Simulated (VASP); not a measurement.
VASP, PAW. Band gap of YN (rock salt) (no spin-orbit coupling).

```csv
level,band gap (eV)
PBEsol (own cell),0.07
```

Estimate the band gap from r2SCAN (own cell), revTPSS (own cell), rev-vdW-DF2 (own cell).

```yaml
r2SCAN (own cell): 0.60 eV
revTPSS (own cell): 0.14 eV
rev-vdW-DF2 (own cell): 0.17 eV
```

Only levels that ran to the end are used. Left out are those held back, those with too coarse a band path, GW runs whose mesh misses a band edge, hybrids' fits of cells that aren't cubic and levels without matching references; a question may draw on a part of the rest.

The compound is YN in the rock salt structure.
